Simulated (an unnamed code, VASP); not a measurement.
# Cross-check of Si5C3 between VASP and the unnamed code, part 3 of 3

One calculation is typed for both programs; each brings its own data sets. How far apart do they land? The cell is generated by rule, not measured, and may not be a known phase. The cell is taken from a series of runs on this material, whose earlier steps may have relaxed, scaled, displaced or heated it; both programs get it as it stands.

VASP 6.6.1 and the unnamed code.

So far: The starting structure; VASP: zone-centre phonons, LDA.

The structure was built from a prototype and need not be the compound's stable phase.

## 3. The unnamed code: zone-centre phonons, LDA

Level of this step: the unnamed code beside VASP: Kohn-Sham DFT, plane waves, LDA (unnamed code).

The unnamed code runs on its PAW soft_1 files.

The same cell, functional (in two slightly different forms), mesh and smearing now go to the unnamed code, which takes its cutoff from its data sets.

The input, input.yaml:

```yaml
crystal:
  lattice:
    - [4.3861529388, -0.2969774241, 0.0]
    - [-0.2969774241, 4.3861529388, 0.0]
    - [0.0, 0.0, 5.0423759187]
  atoms:
    - { symbol: C, position: [0.0244697649, 0.0244697649, 0.0178436455] }
    - { symbol: C, position: [0.4755302351, 0.4755302351, 0.0178436455] }
    - { symbol: C, position: [0.25, 0.25, 0.1860673486] }
    - { symbol: Si, position: [0.4614928307, 0.0385071693, 0.4576473551] }
    - { symbol: Si, position: [0.0385071693, 0.4614928307, 0.4576473551] }
    - { symbol: Si, position: [0.75, 0.75, 0.2233317763] }
    - { symbol: Si, position: [0.75, 0.25, 0.8198094369] }
    - { symbol: Si, position: [0.25, 0.75, 0.8198094369] }
kpoints:
  mp_grid: { grid: [6, 6, 6] }
hamiltonian:
  xc: lda
  pseudopotentials: { kind: paw, paw: { folder: soft_1 }, xc_functional: pbe }
scf:
  occupations: { method: gaussian, width: 0.02 }
output:
  eigenvalues: true
phonons:
  method: dfpt
```

Run with:

```bash
> dft run input.yaml --threads 4 --pin off --max-ram 16384MiB --backend cpu --events-out ev --progress --plain --runs-dir out
```

Numbers of over 12 decimals in the logs are rounded to 6 here.

What it wrote:

```text
Engine: dft, aarch64-unknown-linux-gnu
Pseudopotentials: kind: paw
Pseudopotential: C, paw, valence charge 4, recommended cutoff 420 eV (normal), soft_1/C.paw
Pseudopotential: Si, paw, valence charge 4, recommended cutoff 420 eV (normal), soft_1/Si.paw
Functional definition: SPW92
  exchange = slater_x
  correlation = pw_c
Crystal: 8 atoms, lattice volume = 96.562 Å³
Basis set: ecut = 420 eV, 1899 PW (Γ), exchange–correlation on 60×60×72 points (8 copies of the dense FFT grid, shifted against one another)
Bands: 24, of which v1, the nominal top of the filled ones, is band 16 counted from 1 (15 counted from 0)
Symmetry: 4 space group operations
k-points: 112 of 216 (irreducible under 1 space group operation, time reversal used)
Non-local potential: C, projectors of the file, l = 0: 2, l = 1: 2, l = 2: 1
Non-local potential: Si, projectors of the file, l = 0: 2, l = 1: 2, l = 2: 1
PAW form: soft (Blöchl's): semilocal exchange-correlation on the pseudo side does not see the compensation charge
PAW frozen core: C, regenerated for the run's functional, and the local potential with it (the file was generated under x = pbe(κ = 0.804, μ = 0.219515), c = pbe(β = 0.066725))
PAW frozen core: Si, regenerated for the run's functional, and the local potential with it (the file was generated under x = pbe(κ = 0.804, μ = 0.219515), c = pbe(β = 0.066725))
PAW one-centre angular grid: C, 110 points (default); XC on 64 Gauss nodes
PAW one-centre angular grid: Si, 110 points (default); XC on 64 Gauss nodes
Initial density: superposition of atomic densities (chi_scale 0.1, normalization cell, long waves kept (reshape's long-wave potential 0.12 eV rms))
Initial wavefunctions: pseudopotential atomic-orbital guess
Functional: x = slater, c = lda
SCF iter   1: F=—  HF=-3770.731480 eV  |F-HF|=—  |Δ(HF+E_count)|=         —  Δρ=7.95e-2  dr2=6.51e0  ethr=3.10e-3  ⟨swp⟩=7.4  Hψ=16368  notcnv=0
preconditioner: auto → Kerker (q_TF=auto, 2.270 Å⁻¹)  [metal: Δε(μ)=0.024 eV  Ē_g=10.321 eV  σ=0.020 eV  W_gap=0.47  n_scr=18 (ndim 8)  ℏωp=21.4 eV  f_vac=0.000  D(μ)=6.62/eV (n_scr^D=72)]
SCF iter   2: F=—  HF=-3769.146536 eV  |F-HF|=—  |Δ(HF+E_count)|=    1.58e0  Δρ=3.87e-2  dr2=1.47e0  ethr=3.10e-3  ⟨swp⟩=2.8  Hψ=6232  notcnv=0  defer=307
preconditioner: auto → Resta (q_TF=auto, 2.270 Å⁻¹)  ε∞=5.5  [insulator: Δε(μ)=0.027 eV  Ē_g=10.107 eV  σ=0.020 eV  W_gap=0.66  n_scr=18 (ndim 8)  ℏωp=21.4 eV  f_vac=0.000  D(μ)=4.85/eV (n_scr^D=40)  ε∞_Penn≈5.5]
SCF iter   3: F=—  HF=-3768.677281 eV  |F-HF|=—  |Δ(HF+E_count)|=   4.69e-1  Δρ=9.34e-3  dr2=9.90e-2  ethr=3.10e-3  ⟨swp⟩=2.8  Hψ=4649  notcnv=0  defer=307
SCF iter   4: F=—  HF=-3768.651379 eV  |F-HF|=—  |Δ(HF+E_count)|=   2.59e-2  Δρ=2.00e-3  dr2=3.55e-3  ethr=3.10e-4  ⟨swp⟩=2.9  Hψ=4890  notcnv=0  defer=310
SCF iter   5: F=—  HF=-3768.651234 eV  |F-HF|=—  |Δ(HF+E_count)|=   1.46e-4  Δρ=5.45e-4  dr2=3.18e-4  ethr=1.11e-5  ⟨swp⟩=2.5  Hψ=4350  notcnv=0  defer=308
SCF iter   6: F=—  HF=-3768.651213 eV  |F-HF|=—  |Δ(HF+E_count)|=   2.06e-5  Δρ=2.19e-4  dr2=5.30e-5  ethr=9.93e-7  ⟨swp⟩=2.0  Hψ=4139  notcnv=0  defer=308
SCF iter   7: F=—  HF=-3768.651204 eV  |F-HF|=—  |Δ(HF+E_count)|=   9.46e-6  Δρ=4.13e-5  dr2=1.56e-6  ethr=1.66e-7  ⟨swp⟩=2.0  Hψ=4099  notcnv=0  defer=308
SCF iter   8: F=—  HF=-3768.651205 eV  |F-HF|=—  |Δ(HF+E_count)|=   1.13e-6  Δρ=7.86e-6  dr2=6.60e-8  ethr=4.89e-9  ⟨swp⟩=2.4  Hψ=4310  notcnv=0  defer=308
SCF iter   9: F=—  HF=-3768.651205 eV  |F-HF|=—  |Δ(HF+E_count)|=   8.98e-9  Δρ=1.30e-6  dr2=2.57e-9  ethr=2.06e-10  ⟨swp⟩=2.0  Hψ=3808  notcnv=0  defer=308
SCF iter  10: F=—  HF=-3768.651205 eV  |F-HF|=—  |Δ(HF+E_count)|=  3.77e-11  Δρ=2.35e-7  dr2=7.66e-11  ethr=8.02e-12  ⟨swp⟩=2.8  Hψ=4009  notcnv=0  defer=308
SCF iter  11: F=-3768.651205 eV  HF=-3768.651205 eV  |F-HF|=1.82e-12  |Δ(HF+E_count)|=  9.55e-12  Δρ=5.38e-8  dr2=3.22e-12  ethr=1.00e-12  ⟨swp⟩=14.1  Hψ=17082  notcnv=0
SCF 1 converged in 11 iterations: F = -3768.651205 eV  dr2 = 3.22e-12
  greatest PAW one-centre occupation: 0.642 electrons in one spin orbital (limit 2), on the C atom at site 2 (counted from 0), in its partial waves of l = 0
DFPT response loops at Γ: preconditioner auto → Kerker (q_TF=auto, 2.270 Å⁻¹) (partly filled bands, converged f_vac=0.000); β = 1.00, the filter's whole step (`scf.mixing.beta` (0.50) is not read by the response loops under this deck's `scf.mixing.preconditioner`; to damp them name `kerker` or `kerker_dos`, under which they read `scf.mixing.beta`, and type it under 1.00, their step now; both keys bind the ground state too); Broyden in place of MSR1
SCF converged after 11 iterations
Free energy (F): -3768.651205 eV
Harris-Foulkes:  -3768.651205 eV  (|F-HF|=1.82e-12)
Internal energy: -3768.649663 eV  (E = F + TS)
E sigma→0 (E₀):  -3768.650434 eV
Entropy (-TS):   -0.001542 eV (-0.193 meV/atom)
Fermi energy:    10.202297 eV
--- Per-component energies (eV) ---
  E_band       = 93.733194
  E_kinetic    = 476.962918
  E_local      = -422.421476  (includes V_loc(G=0)·N_el)
  E_nonlocal   = 190.923890
  E_hartree    = 152.020528
  E_xc         = -425.772255
  E_vxc        = -420.927084  (∫ρ·V_xc dr)
  E_paw        = -2701.502550  (= ΣΔE_a)
  E_vpaw       = -34.846361  (= ΣTr[D̂ρ^β])
  E_aug_tail   = 0.000224  (compensation charges beyond the density's cutoff)
  E_ewald      = -1039.471093
  E_core_change = 0.610151  (= ΣΔE_core)
  E_smearing   = -0.001542  (= −TS)
  E_closure    = 0.000000  (closes the sum)
  Σ components = -3768.651205   (vs F -3768.651205, Δ=0.00e0)
--- Band table (eV; the first three rows and the last of 112) ---
  k-point 0: bands = [... 12 lower, 6.3435, 8.6809, 9.1303, 9.1682, 9.8891, 9.9348, 9.9884, 10.3391, ... 4 higher]
  k-point 1: bands = [... 12 lower, 6.2946, 7.9226, 9.1622, 9.5119, 10.2890, 10.4359, 10.6121, 10.6982, ... 4 higher]
  k-point 2: bands = [... 12 lower, 6.2320, 6.5349, 8.6544, 9.8789, 11.4703, 11.6717, 11.8230, 12.0445, ... 4 higher]
  k-point 111: bands = [... 12 lower, 7.6361, 7.6961, 8.3389, 9.2255, 10.4321, 11.9603, 12.5117, 13.4306, ... 4 higher]
--- Phonons (Γ-DFPT): 11 representative perturbations + reference, on 112 of 216 k-points (Σ response iterations 33) ---
  k mesh reduced under 1 symmetry operation, with k and −k counted as one. Each operation leaves every solved perturbation unchanged. A smaller set is not used because it would not reduce the number of displacements times k-points to solve
  ASR residual: 4.420e-5 → 0.000e0 eV/Å²; symmetrization residual: 1.011e-6 eV/Å²
  ASR residual per site (eV/Å²): 4.42e-5 4.42e-5 6.55e-6 4.73e-6 4.73e-6 1.12e-5 9.12e-6 9.12e-6
  Γ frequencies (cm⁻¹): -170.42 0.00 0.00 0.00 131.76 198.34 201.69 250.57 308.01 322.65 411.29 430.42 452.19 483.12 533.09 536.43 567.92 569.59 627.34 686.31 702.76 785.02 809.99 893.91
  non-analytic LO–TO correction: not included (Born effective charges unavailable; polar crystals: no LO–TO splitting at Γ)
```

The job ended after 63 s (4 threads of Arm Neoverse V1, shared host; peak memory 1.1 GiB).

## 4. Differences

Known differences besides the potentials themselves: the two LDA forms differ slightly; the cutoff is 420 eV in the unnamed code and 600 eV in VASP; VASP's log shows a relativistic correction to its local exchange, the unnamed code's none. Total energies have different zeros and are not compared.

The two programs side by side:

```
                                              quantity  unnamed   VASP  difference
optical mode 1 (imaginary, printed as negative) (cm⁻¹)  -170.4  -168.0        -2.4
                                 optical mode 2 (cm⁻¹)   131.8   132.3     -0.43 %
                                 optical mode 3 (cm⁻¹)   198.3   198.0     +0.17 %
                                 optical mode 4 (cm⁻¹)   201.7   201.2     +0.26 %
                                 optical mode 5 (cm⁻¹)   250.6   250.1     +0.18 %
                                 optical mode 6 (cm⁻¹)   308.0   307.7     +0.09 %
                                 optical mode 7 (cm⁻¹)   322.6   322.6     +0.00 %
                                 optical mode 8 (cm⁻¹)   411.3   411.9     -0.15 %
                                 optical mode 9 (cm⁻¹)   430.4   430.6     -0.04 %
                                optical mode 10 (cm⁻¹)   452.2   452.7     -0.12 %
                                optical mode 11 (cm⁻¹)   483.1   483.4     -0.06 %
                                optical mode 12 (cm⁻¹)   533.1   532.7     +0.07 %
                                optical mode 13 (cm⁻¹)   536.4   536.3     +0.03 %
                                optical mode 14 (cm⁻¹)   567.9   568.2     -0.05 %
                                optical mode 15 (cm⁻¹)   569.6   570.1     -0.09 %
                                optical mode 16 (cm⁻¹)   627.3   628.2     -0.14 %
                                optical mode 17 (cm⁻¹)   686.3   687.3     -0.14 %
                                optical mode 18 (cm⁻¹)   702.8   704.0     -0.17 %
                                optical mode 19 (cm⁻¹)   785.0   785.0     +0.00 %
                                optical mode 20 (cm⁻¹)   810.0   814.8     -0.59 %
                                optical mode 21 (cm⁻¹)   893.9   900.8     -0.76 %
```

Modes are paired by rising frequency, not by their patterns, so a pair may set unlike modes beside each other; they are those without the splitting of longitudinal modes.

## 5. What came out

| Quantity | Value |
| --- | --- |
| r.m.s. difference of the optical zone-centre modes, each program's sorted by frequency (zone-centre phonons, LDA) | 2.0 cm⁻¹ |
| difference in optical mode 21 (zone-centre phonons, LDA) | -0.8 % |

**Reading.** The r.m.s. difference of the optical zone-centre modes, each program's sorted by frequency is 2.0 cm⁻¹ (zone-centre phonons, LDA). Among the rows given in per cent, the largest difference of the zone-centre phonons, LDA pair is in optical mode 21, -0.8 %. How closely two codes agree says nothing of how well the functional describes the real material.

[Lines on the potential files, build, host, timing and source positions are cut from VASP's logs without a mark.]

[Logs are printed without paths, hosts, clocks, repeated set-up lines and the standing remarks that a program may print on its own settings, such as how far it seeks lower states.]

[Hosts, paths, dates, database ids (printed as entryN), source tags and the programs' standing remarks are cut or masked in the printed files.]

[VASP runs that did not converge can be left out without a line of their own.]
